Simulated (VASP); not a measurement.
These are PBE GGA, VASP's PBE PAW potentials (set 64) (plane waves; VASP) values and carry that method's errors.

VASP ran on this input.

### INCAR
```
# general
SYSTEM   =  Cd(100) slab
PREC     =  Normal
ENCUT    =  400
LREAL    =  F
LASPH    =  T

# electronic loop
EDIFF    =  1E-6
NELM     =  100
NELMIN   =  4
ALGO     =  Normal
LMAXMIX  =  4

# smearing
ISMEAR   =  1
SIGMA    =  0.1

# functional
GGA      =  PE

# output
LWAVE    =  F
LCHARG   =  F
LORBIT   =  11
LVHAR    =  T

# other
LDIPOL   =  T
IDIPOL   =  3
DIPOL    =  0.5 0.5 0.5
```

### POSCAR
```
Cd(100) slab
1
    5.9145480173     0.0000000000     0.0000000000
    0.0000000000     3.0048406271     0.0000000000
    0.0000000000     0.0000000000    25.5341101716
Cd
8
Direct
  0.2500000000   0.5000000000   0.3405117006
  0.7500000000   0.0000000000   0.3446265188
  0.2500000000   0.0000000000   0.4463569000
  0.7500000000   0.5000000000   0.4499711916
  0.2500000000   0.5000000000   0.5500288084
  0.7500000000   0.0000000000   0.5536431000
  0.2500000000   0.0000000000   0.6553734812
  0.7500000000   0.5000000000   0.6594882994
```

KPOINTS:
```
Automatic mesh
0
Gamma
5 9 1
0 0 0
```

POTCAR, in this order: Cd (PBE.64 set). Program: vasp_std. Read from the step before: WAVECAR.

What VASP printed:

**OSZICAR**
```
       N       E                     dE             d eps       ncg     rms          rms(c)
DAV:   1    -0.515636667696E+01   -0.51564E+01   -0.55611E-06  1599   0.173E-02    0.358E-03
DAV:   2    -0.515636580814E+01    0.86882E-06   -0.22791E-06  1131   0.207E-02    0.145E-03
DAV:   3    -0.515636579945E+01    0.86839E-08   -0.39892E-07   954   0.526E-03    0.604E-04
DAV:   4    -0.515636582129E+01   -0.21839E-07   -0.11563E-07   980   0.158E-03
   1 F= -.51563658E+01 E0= -.51564989E+01  d E =0.399332E-03
```

OUTCAR:
```
------------------------ aborting loop because EDIFF is reached ----------------------------------------
  FORCE on cell =-STRESS in cart. coord.  units (eV):
  Direction    XX          YY          ZZ          XY          YZ          ZX
  --------------------------------------------------------------------------------------
  Total       -3.5820689     -4.6133846     -0.8386442      0.0000000      0.0000000      0.0000000
  in kB      -12.6468039    -16.2879532     -2.9609058      0.0000000      0.0000000      0.0000000
  external PRESSURE =     -10.6318876 kB  Pullay stress =       0.0000000 kB
  volume of cell :      453.80
      direct lattice vectors                 reciprocal lattice vectors
     5.914548017  0.000000000  0.000000000     0.169074627  0.000000000  0.000000000
     0.000000000  3.004840627  0.000000000     0.000000000  0.332796352  0.000000000
     0.000000000  0.000000000 25.534110172     0.000000000  0.000000000  0.039163299
 POSITION                                       TOTAL-FORCE (eV/Angst)
 -----------------------------------------------------------------------------------
      1.47864      1.50242      8.69466         0.000000      0.000000      0.027184
      4.43591      0.00000      8.79973         0.000000      0.000000     -0.038634
      1.47864      0.00000     11.39733         0.000000      0.000000     -0.011749
      4.43591      1.50242     11.48961         0.000000      0.000000     -0.023455
      1.47864      1.50242     14.04450         0.000000     -0.000000      0.023455
      4.43591      0.00000     14.13678         0.000000      0.000000      0.011749
      1.47864      0.00000     16.73438         0.000000      0.000000      0.038634
      4.43591      1.50242     16.83945         0.000000      0.000000     -0.027184
 -----------------------------------------------------------------------------------
    total drift:                                0.000000      0.000000      0.000000
  FREE ENERGIE OF THE ION-ELECTRON SYSTEM (eV)
  ---------------------------------------------------
  free  energy   TOTEN  =        -5.1563658213 eV

  energy  without entropy=       -5.1567651535  energy(sigma->0) =       -5.15649893

 total charge

# of ion       s       p       d       tot
------------------------------------------
    1        0.553   0.217   9.490  10.260
    2        0.554   0.219   9.490  10.263
    3        0.544   0.260   9.484  10.288
    4        0.545   0.261   9.484  10.289
    5        0.545   0.261   9.484  10.289
    6        0.544   0.260   9.484  10.288
    7        0.554   0.219   9.490  10.263
    8        0.553   0.217   9.490  10.260
--------------------------------------------------
tot          4.391   1.914  75.896  82.201
```
(Selected blocks of OUTCAR.)

The run did not end as a converged relaxation.

The cell is a thin slab with vacuum, built from Cd (hcp): (100) face.
